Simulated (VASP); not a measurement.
Method: PBE GGA, VASP's PBE PAW potentials (set 64) (plane waves; VASP).

VASP ran on this input.

### INCAR
```
SYSTEM=NaH(110) slab
PREC=Normal; ENCUT=400; LREAL=F
LASPH=T
EDIFF=1E-6; NELM=100; NELMIN=4
ALGO=Normal
ISMEAR=0; SIGMA=0.05
GGA=PE
LWAVE=F; LCHARG=F; LORBIT=11
LVHAR=T
DIPOL=0.5 0.5 0.5
LDIPOL=T; IDIPOL=3
```

File KPOINTS:
```
kpoints
0
Gamma
 6 4 1
0 0 0
```

### POSCAR
```
NaH(110) slab
1.0
  3.4128628243   0.0000000000   0.0000000000
  0.0000000000   4.8265170216   0.0000000000
  0.0000000000   0.0000000000  25.0741940721
Na H
6 6
Cartesian
  0.0000000000   0.0000000000   8.3787018273
  1.7064314121   2.4132585108   9.8707971319
  0.0000000000   0.0000000000  11.7049819230
  1.7064314121   2.4132585108  13.3692121491
  0.0000000000   0.0000000000  15.2033969402
  1.7064314121   2.4132585108  16.6954922448
  1.7064314121   0.0000000000   9.9214556896
  0.0000000000   2.4132585108   8.3115619993
  1.7064314121   0.0000000000  13.3912800677
  0.0000000000   2.4132585108  11.6829140044
  1.7064314121   0.0000000000  16.7626320728
  0.0000000000   2.4132585108  15.1527383825
```

POTCAR, in this order: Na_pv H (PBE.64 set). Program: vasp_std. Read from the step before: WAVECAR.

Output of the run:

### OSZICAR
```
       N       E                     dE             d eps       ncg     rms          rms(c)
DAV:   1    -0.295643431214E+02   -0.29564E+02   -0.38648E-05   717   0.301E-02    0.376E-03
DAV:   2    -0.295643412315E+02    0.18899E-05   -0.79331E-06   608   0.137E-02    0.289E-03
DAV:   3    -0.295643385822E+02    0.26494E-05   -0.17406E-06   591   0.766E-03    0.770E-04
DAV:   4    -0.295643378899E+02    0.69230E-06   -0.15375E-06   608   0.524E-03
   1 F= -.29564338E+02 E0= -.29564338E+02  d E =-.427116E-11
```

File OUTCAR:
```
------------------------ aborting loop because EDIFF is reached ----------------------------------------
  FORCE on cell =-STRESS in cart. coord.  units (eV):
  Direction    XX          YY          ZZ          XY          YZ          ZX
  --------------------------------------------------------------------------------------
  Total        1.3125518     -2.8833210     -0.8554661      0.0000000      0.0000000      0.0000000
  in kB        5.0915191    -11.1846893     -3.3184383      0.0000000      0.0000000      0.0000000
  external PRESSURE =      -3.1372028 kB  Pullay stress =       0.0000000 kB
  volume of cell :      413.03
      direct lattice vectors                 reciprocal lattice vectors
     3.412862824  0.000000000  0.000000000     0.293009140  0.000000000  0.000000000
     0.000000000  4.826517022  0.000000000     0.000000000  0.207188744  0.000000000
     0.000000000  0.000000000 25.074194072     0.000000000  0.000000000  0.039881641
 POSITION                                       TOTAL-FORCE (eV/Angst)
 -----------------------------------------------------------------------------------
      0.00000      0.00000      8.37870         0.000000      0.000000      0.015908
      1.70643      2.41326      9.87080         0.000000      0.000000      0.020200
      0.00000      0.00000     11.70498         0.000000      0.000000      0.017943
      1.70643      2.41326     13.36921         0.000000      0.000000     -0.017943
      0.00000      0.00000     15.20340         0.000000      0.000000     -0.020200
      1.70643      2.41326     16.69549         0.000000      0.000000     -0.015908
      1.70643      0.00000      9.92146         0.000000      0.000000      0.000320
      0.00000      2.41326      8.31156         0.000000      0.000000     -0.001597
      1.70643      0.00000     13.39128         0.000000      0.000000      0.012339
      0.00000      2.41326     11.68291         0.000000      0.000000     -0.012339
      1.70643      0.00000     16.76263         0.000000      0.000000      0.001597
      0.00000      2.41326     15.15274         0.000000      0.000000     -0.000320
 -----------------------------------------------------------------------------------
    total drift:                                0.000000      0.000000      0.000000
  FREE ENERGIE OF THE ION-ELECTRON SYSTEM (eV)
  ---------------------------------------------------
  free  energy   TOTEN  =       -29.5643378899 eV

  energy  without entropy=      -29.5643378898  energy(sigma->0) =      -29.56433789

 total charge

# of ion       s       p       d       tot
------------------------------------------
    1        0.062   5.979   0.000   6.041
    2        0.062   5.990   0.000   6.052
    3        0.060   5.986   0.000   6.046
    4        0.060   5.986   0.000   6.046
    5        0.062   5.990   0.000   6.052
    6        0.062   5.979   0.000   6.041
    7        0.521   0.001   0.000   0.521
    8        0.503   0.000   0.000   0.504
    9        0.514   0.000   0.000   0.514
   10        0.514   0.000   0.000   0.514
   11        0.503   0.000   0.000   0.504
   12        0.521   0.001   0.000   0.521
--------------------------------------------------
tot          3.444  35.913   0.000  39.357
```
(Selected blocks of OUTCAR.)

The cell is a thin slab with vacuum, built from NaH (rock salt): (110) face.
